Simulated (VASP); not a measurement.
A convergence study with VASP on LiH (rock salt): a few settings are varied, all else stays as given below, so the limit is that of these other settings. The cell's lengths are 1 % over those of the tabulated start and one atom is moved, so it is off equilibrium.

```
CELL_PARAMETERS angstrom
      0.00000     2.06040     2.06040
      2.06040     0.00000     2.06040
      2.06040     2.06040     0.00000
ATOMIC_POSITIONS crystal
  Li 0.00000 0.00000 0.00000
  H  0.48529 0.51471 0.51471
```

Level of theory: PBE GGA, VASP's PBE PAW potentials (set 64) (plane waves; VASP). The last row used: 700 eV cut-off, 9×9×9 Γ-centred mesh, Gaussian smearing of 0.050 eV, potentials Li_sv H.

| setting | E (eV/atom) | pressure (GPa) | electronic steps |
|---|---|---|---|
| ALGO = Normal, EDIFF = 1E-2 | -3.0564 | -2.69 | 8 |
| ALGO = Normal, EDIFF = 1E-3 | -3.0564 | -2.76 | 9 |
| ALGO = Normal, EDIFF = 1E-4 | -3.0564 | -2.74 | 9 |
| ALGO = Normal, EDIFF = 1E-5 | -3.0564 | -2.81 | 10 |
| ALGO = Normal, EDIFF = 1E-6 | -3.0564 | -2.82 | 11 |
| ALGO = Normal, EDIFF = 1E-8 | -3.0564 | -2.81 | 13 |
| ALGO = Normal, EDIFF = 1E-9 | -3.0564 | -2.81 | 16 |
| ALGO = Fast, EDIFF = 1E-2 | -3.0563 | -2.83 | 8 |
| ALGO = Fast, EDIFF = 1E-3 | -3.0563 | -2.86 | 9 |
| ALGO = Fast, EDIFF = 1E-4 | -3.0564 | -2.76 | 11 |
| ALGO = Fast, EDIFF = 1E-5 | -3.0564 | -2.69 | 13 |
| ALGO = Fast, EDIFF = 1E-6 | -3.0564 | -2.78 | 15 |
| ALGO = Fast, EDIFF = 1E-7 | -3.0564 | -2.82 | 19 |
| ALGO = Fast, EDIFF = 1E-8 | -3.0564 | -2.81 | 23 |
| ALGO = Fast, EDIFF = 1E-9 | -3.0564 | -2.81 | 27 |
| ALGO = All, EDIFF = 1E-2 | -3.0547 | -2.93 | 8 |
| ALGO = All, EDIFF = 1E-3 | -3.0564 | -2.81 | 10 |
| ALGO = All, EDIFF = 1E-4 | -3.0564 | -2.82 | 11 |
| ALGO = All, EDIFF = 1E-5 | -3.0564 | -2.82 | 13 |
| ALGO = All, EDIFF = 1E-6 | -3.0564 | -2.81 | 17 |
| ALGO = All, EDIFF = 1E-7 | -3.0564 | -2.81 | 19 |
| ALGO = All, EDIFF = 1E-8 | -3.0564 | -2.81 | 21 |
| ALGO = All, EDIFF = 1E-9 | -3.0564 | -2.81 | 27 |

Left out are rungs that failed or repeat a setting and relaxations that didn't move; long series are thinned to 24 rows.

The compound is LiH in the rock salt structure. The cell was not relaxed at this level, it is distorted from the ideal structure.
